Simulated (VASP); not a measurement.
All values below come from PBEsol GGA, VASP's PBE PAW potentials (set 64) (plane waves; VASP).

Input for VASP

**POSCAR**
```
Cu3Au
1.0
  3.7086397528   0.0000000000   0.0000000000
  0.0000000000   3.7086397528   0.0000000000
  0.0000000000   0.0000000000   3.7086397528
Cu Au
3 1
direct
  0.0000000000   0.5000000000   0.5000000000
  0.5000000000   0.0000000000   0.5000000000
  0.5000000000   0.5000000000   0.0000000000
  0.0000000000   0.0000000000   0.0000000000
```

**KPOINTS**
```
Regular mesh
0
gamma
8 8 8
0 0 0
```

**INCAR**
```
! general
SYSTEM  = Cu3Au
PREC    = Accurate
ENCUT   = 400
LREAL   = .FALSE.
LASPH   = .TRUE.

! electronic loop
EDIFF   = 1E-6
NELM    = 100
ALGO    = Normal
LMAXMIX = 6

! smearing
ISMEAR  = 1
SIGMA   = 0.1

! functional
GGA     = PS

! ions
IBRION  = 2
NSW     = 60
ISIF    = 3
EDIFFG  = -0.02

! output
LWAVE   = .FALSE.
LCHARG  = .FALSE.
```

POTCAR, in this order: Cu Au (PBE.64 set). Program: vasp_std.

The run wrote:

File OUTCAR:
```
 ion  position               nearest neighbor table
   1  0.000  0.500  0.500-   2 2.62   3 2.62   4 2.62   3 2.62   4 2.62   2 2.62   4 2.62   4 2.62
                             2 2.62   3 2.62   3 2.62   2 2.62
   2  0.500  0.000  0.500-   1 2.62   3 2.62   4 2.62   3 2.62   4 2.62   1 2.62   3 2.62   3 2.62
                             1 2.62   4 2.62   4 2.62   1 2.62
   3  0.500  0.500  0.000-   1 2.62   2 2.62   4 2.62   1 2.62   2 2.62   2 2.62   4 2.62   2 2.62
                             1 2.62   4 2.62   1 2.62   4 2.62
   4  0.000  0.000  0.000-   1 2.62   2 2.62   3 2.62   1 2.62   2 2.62   1 2.62   3 2.62   1 2.62
                             2 2.62   3 2.62   2 2.62   3 2.62
  LATTYP: Found a simple cubic cell.
 ALAT       =     3.7086397528
 Subroutine PRICEL returns:
 Original cell was already a primitive cell.
 Subroutine GETGRP returns: Found 48 space group operations
The static configuration has the point symmetry O_h .
The dynamic configuration has the point symmetry O_h .
 Subroutine INISYM returns: Found 48 space group operations
 Subroutine IBZKPT returns following result:
 Found     35 irreducible k-points:

 Following reciprocal coordinates:
            Coordinates               Weight
  0.000000  0.000000  0.000000      1.000000
  0.125000  0.000000  0.000000      6.000000
  0.250000  0.000000  0.000000      6.000000
  0.375000  0.000000  0.000000      6.000000
  0.500000  0.000000  0.000000      3.000000
  0.125000  0.125000  0.000000     12.000000
  0.250000  0.125000  0.000000     24.000000
  0.375000  0.125000  0.000000     24.000000
  0.500000  0.125000  0.000000     12.000000
  0.250000  0.250000  0.000000     12.000000
  0.375000  0.250000  0.000000     24.000000
  0.500000  0.250000  0.000000     12.000000
  0.375000  0.375000  0.000000     12.000000
  0.500000  0.375000  0.000000     12.000000
  0.500000  0.500000  0.000000      3.000000
  0.125000  0.125000  0.125000      8.000000
  0.250000  0.125000  0.125000     24.000000
  0.375000  0.125000  0.125000     24.000000
...
```

**OSZICAR**
```
       N       E                     dE             d eps       ncg     rms          rms(c)
DAV:   1     0.318261480596E+03    0.31826E+03   -0.17469E+04  1916   0.226E+03
DAV:   2     0.767497079050E+01   -0.31059E+03   -0.30224E+03  1826   0.403E+02
DAV:   3    -0.194587390114E+02   -0.27134E+02   -0.25969E+02  2372   0.159E+02
DAV:   4    -0.202912411035E+02   -0.83250E+00   -0.82773E+00  2546   0.301E+01
DAV:   5    -0.203002270529E+02   -0.89859E-02   -0.89792E-02  2708   0.277E+00    0.175E+01
DAV:   6    -0.184444609301E+02    0.18558E+01   -0.32889E+01  2096   0.130E+02    0.805E+00
DAV:   7    -0.170697854317E+02    0.13747E+01   -0.84901E+00  2248   0.953E+01    0.526E+00
DAV:   8    -0.170645404356E+02    0.52450E-02   -0.56598E-01  2538   0.874E+00    0.347E+00
DAV:   9    -0.170675258648E+02   -0.29854E-02   -0.36850E-01  2822   0.144E+01    0.215E+00
DAV:  10    -0.170317371278E+02    0.35789E-01   -0.17292E-01  2960   0.111E+01    0.171E-01
DAV:  11    -0.170328323724E+02   -0.10952E-02   -0.15260E-02  2542   0.135E+00    0.237E-01
DAV:  12    -0.170326555463E+02    0.17683E-03   -0.35467E-04  2792   0.253E-01    0.926E-02
DAV:  13    -0.170326120324E+02    0.43514E-04   -0.22556E-04  2734   0.170E-01    0.138E-02
DAV:  14    -0.170326126614E+02   -0.62906E-06   -0.16269E-05  1968   0.460E-02    0.101E-02
DAV:  15    -0.170326126983E+02   -0.36912E-07   -0.22677E-07  1020   0.915E-03
   1 F= -.17032613E+02 E0= -.17031733E+02  d E =-.170326E+02
       N       E                     dE             d eps       ncg     rms          rms(c)
DAV:   1    -0.171044829877E+02   -0.71870E-01   -0.11656E+00  2028   0.202E+01    0.212E+00
DAV:   2    -0.170563477355E+02    0.48135E-01   -0.58171E-01  1952   0.182E+01    0.921E-01
DAV:   3    -0.170347390144E+02    0.21609E-01   -0.13442E-01  2066   0.103E+01    0.472E-01
DAV:   4    -0.170332258013E+02    0.15132E-02   -0.54639E-03  2742   0.139E+00    0.325E-01
DAV:   5    -0.170325432780E+02    0.68252E-03   -0.28051E-03  2876   0.126E+00    0.125E-01
DAV:   6    -0.170323978555E+02    0.14542E-03   -0.52368E-04  2792   0.415E-01    0.479E-02
DAV:   7    -0.170323886326E+02    0.92229E-05   -0.14862E-04  2812   0.180E-01    0.109E-02
DAV:   8    -0.170323889514E+02   -0.31882E-06   -0.14114E-05  2078   0.435E-02    0.231E-03
DAV:   9    -0.170323888983E+02    0.53107E-07   -0.35821E-07   950   0.110E-02
   2 F= -.17032389E+02 E0= -.17031612E+02  d E =0.223800E-03
       N       E                     dE             d eps       ncg     rms          rms(c)
DAV:   1    -0.170559310488E+02   -0.23542E-01   -0.35851E-01  2014   0.111E+01    0.122E+00
DAV:   2    -0.170416829511E+02    0.14248E-01   -0.19588E-01  1976   0.105E+01    0.559E-01
DAV:   3    -0.170337128158E+02    0.79701E-02   -0.46447E-02  2030   0.627E+00    0.249E-01
DAV:   4    -0.170333601843E+02    0.35263E-03   -0.19665E-03  2752   0.703E-01    0.186E-01
DAV:   5    -0.170331543334E+02    0.20585E-03   -0.92892E-04  2868   0.720E-01    0.672E-02
DAV:   6    -0.170331043092E+02    0.50024E-04   -0.15848E-04  2778   0.229E-01    0.310E-02
DAV:   7    -0.170330986230E+02    0.56862E-05   -0.51672E-05  2808   0.108E-01    0.534E-03
DAV:   8    -0.170330981854E+02    0.43764E-06   -0.46626E-06  1670   0.235E-02
   3 F= -.17033098E+02 E0= -.17032265E+02  d E =-.485487E-03
```

### OUTCAR
```
------------------------ aborting loop because EDIFF is reached ----------------------------------------
  FORCE on cell =-STRESS in cart. coord.  units (eV):
  Direction    XX          YY          ZZ          XY          YZ          ZX
  --------------------------------------------------------------------------------------
  Total       -0.0029593     -0.0029593     -0.0029593     -0.0000000      0.0000000     -0.0000000
  in kB       -0.0925647     -0.0925647     -0.0925647     -0.0000000      0.0000000     -0.0000000
  external PRESSURE =      -0.0925647 kB  Pullay stress =       0.0000000 kB
  volume of cell :       51.22
      direct lattice vectors                 reciprocal lattice vectors
     3.713784090 -0.000000000  0.000000000     0.269267134 -0.000000000 -0.000000000
     0.000000000  3.713784090  0.000000000     0.000000000  0.269267134 -0.000000000
     0.000000000  0.000000000  3.713784090    -0.000000000  0.000000000  0.269267134
  FREE ENERGIE OF THE ION-ELECTRON SYSTEM (eV)
  ---------------------------------------------------
  free  energy   TOTEN  =       -17.0330981854 eV

  energy  without entropy=      -17.0305993195  energy(sigma->0) =      -17.03226523

 reached required accuracy - stopping structural energy minimisation
```
(Selected blocks of OUTCAR.)

**CONTCAR**
```
Cu3Au
   1.00000000000000
     3.7137840897626422   -0.0000000000000000    0.0000000000000000
     0.0000000000000000    3.7137840897626422    0.0000000000000000
     0.0000000000000000    0.0000000000000000    3.7137840897626422
  Cu              Au
     3     1
Direct
     0.0000000000000000    0.5000000000000000    0.5000000000000000
     0.5000000000000000    0.0000000000000000    0.5000000000000000
     0.5000000000000000    0.5000000000000000    0.0000000000000000
     0.0000000000000000    0.0000000000000000    0.0000000000000000
```

The compound is Cu3Au in the L1_2 structure. This run relaxes it. Symmetry was kept, so distortions that lower it aren't found. The start is the result of an earlier pass.
